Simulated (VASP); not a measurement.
These are PBEsol GGA, VASP's PBE PAW potentials (set 64) (plane waves; VASP) values and carry that method's errors.

Input for VASP

INCAR:
```
SYSTEM=Be
PREC=Accurate; ENCUT=480; LREAL=.False.
LASPH=.True.
EDIFF=1E-7; NELM=100; ALGO=Normal
ISMEAR=1; SIGMA=0.1
GGA=PS
ISIF=2
LWAVE=.False.; LCHARG=.False.
```

### POSCAR
```
Be
1
    1.1301213818    -1.9574274841     0.0000000000
    1.1301213818     1.9574274841     0.0000000000
    0.0000000000     0.0000000000     3.5509623198
Be
2
Direct
  0.3333330000   0.6666670000   0.2500000000
  0.6666670000   0.3333330000   0.7500000000
```

### KPOINTS
```
K-points
0
gamma
18 18 10
0 0 0
```

POTCAR, in this order: Be (PBE.64 set). Program: vasp_std.

Output

**OSZICAR**
```
       N       E                     dE             d eps       ncg     rms          rms(c)
DAV:   1    -0.337168712413E+01   -0.33717E+01   -0.17205E+03  2700   0.515E+02
DAV:   2    -0.799486780276E+01   -0.46232E+01   -0.45241E+01  4086   0.602E+01
DAV:   3    -0.802525894405E+01   -0.30391E-01   -0.30384E-01  3516   0.452E+00
DAV:   4    -0.802530044769E+01   -0.41504E-04   -0.41502E-04  3852   0.145E-01
DAV:   5    -0.802530047739E+01   -0.29703E-07   -0.30994E-07  3444   0.193E-03    0.125E+00
DAV:   6    -0.800187860594E+01    0.23422E-01   -0.26813E-03  2844   0.739E-01    0.762E-01
DAV:   7    -0.799207207184E+01    0.98065E-02   -0.38200E-03  2994   0.763E-01    0.146E-02
DAV:   8    -0.799207034070E+01    0.17311E-05   -0.14341E-05  4098   0.370E-02    0.611E-03
DAV:   9    -0.799207098688E+01   -0.64618E-06   -0.46520E-07  3240   0.644E-03    0.500E-04
DAV:  10    -0.799207096116E+01    0.25721E-07   -0.84369E-10  2514   0.256E-04
   1 F= -.79920710E+01 E0= -.79920373E+01  d E =-.101009E-03
```

OUTCAR:
```
------------------------ aborting loop because EDIFF is reached ----------------------------------------
  FORCE on cell =-STRESS in cart. coord.  units (eV):
  Direction    XX          YY          ZZ          XY          YZ          ZX
  --------------------------------------------------------------------------------------
  Total       -0.0867917     -0.0867917      0.1912744      0.0000000      0.0000000      0.0000000
  in kB       -8.8512005     -8.8511989     19.5065530      0.0000000      0.0000000      0.0000000
  external PRESSURE =       0.6013845 kB  Pullay stress =       0.0000000 kB
  volume of cell :       15.71
      direct lattice vectors                 reciprocal lattice vectors
     1.130121382 -1.957427484  0.000000000     0.442430351 -0.255437304  0.000000000
     1.130121382  1.957427484  0.000000000     0.442430351  0.255437304  0.000000000
     0.000000000  0.000000000  3.550962320     0.000000000  0.000000000  0.281613802
 POSITION                                       TOTAL-FORCE (eV/Angst)
 -----------------------------------------------------------------------------------
      1.13012      0.65248      0.88774        -0.000000      0.000000      0.000000
      1.13012     -0.65248      2.66322         0.000000     -0.000000      0.000000
 -----------------------------------------------------------------------------------
    total drift:                                0.000000     -0.000003      0.000005
  FREE ENERGIE OF THE ION-ELECTRON SYSTEM (eV)
  ---------------------------------------------------
  free  energy   TOTEN  =        -7.9920709612 eV

  energy  without entropy=       -7.9919699517  energy(sigma->0) =       -7.99203729
```
(Selected blocks of OUTCAR.)

The compound is Be in the hcp structure. Its geometry comes from a PBE relaxation and was held fixed here, not relaxed with PBEsol: the pressure is near zero, but stresses of opposite sign remain in the plane and along c.
